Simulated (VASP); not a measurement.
Input:

```
BaLiF3
1.0
    4.04217     0.00000     0.00000
    0.00000     4.04217     0.00000
    0.00000     0.00000     4.04217
Ba Li F
1 1 3
Cartesian
  0.00000   0.00000   0.00000
  2.02108   2.02108   2.02108
  0.00000   2.02108   2.02108
  2.02108   0.00000   2.02108
  2.02108   2.02108   0.00000
```

Calculation: PBE GGA, VASP's PBE PAW potentials (set 64) (plane waves; VASP). Settings: 500 eV cut-off, Gaussian smearing of 0.050 eV, potentials Ba_sv Li_sv F.

Unless said otherwise, spin-orbit coupling is left out, though it shifts the bands of the heavy elements here.

Problem. Give the energies of bands 9 to 20 at the high-symmetry points, in eV from the valence-band maximum.

Solution. 
| band | Γ | X | M | R |
|---|---|---|---|---|
| 9 | -1.78 | -2.02 | -2.15 | -2.46 |
| 10 | -1.78 | -2.02 | -1.83 | -0.98 |
| 11 | -1.78 | -1.38 | -1.26 | -0.98 |
| 12 | -0.73 | -1.18 | -1.24 | -0.98 |
| 13 | -0.73 | -0.99 | -1.24 | -0.17 |
| 14 | -0.73 | -0.72 | -0.60 | -0.17 |
| 15 | 0.00 | -0.72 | -0.60 | -0.10 |
| 16 | 0.00 | -0.41 | -0.18 | -0.10 |
| 17 | 0.00 | -0.41 | -0.15 | -0.10 |
| 18 | 6.59 | 7.93 | 8.63 | 7.89 |
| 19 | 6.59 | 8.40 | 8.97 | 7.89 |
| 20 | 7.83 | 10.05 | 10.50 | 7.89 |

The gap is direct, 6.59 eV, from the valence maximum at Γ to the conduction minimum at Γ.

The structure comes from a computed database's BaLiF3 entry (Pm-3m); how it stands against other phases isn't given here. It was relaxed first.
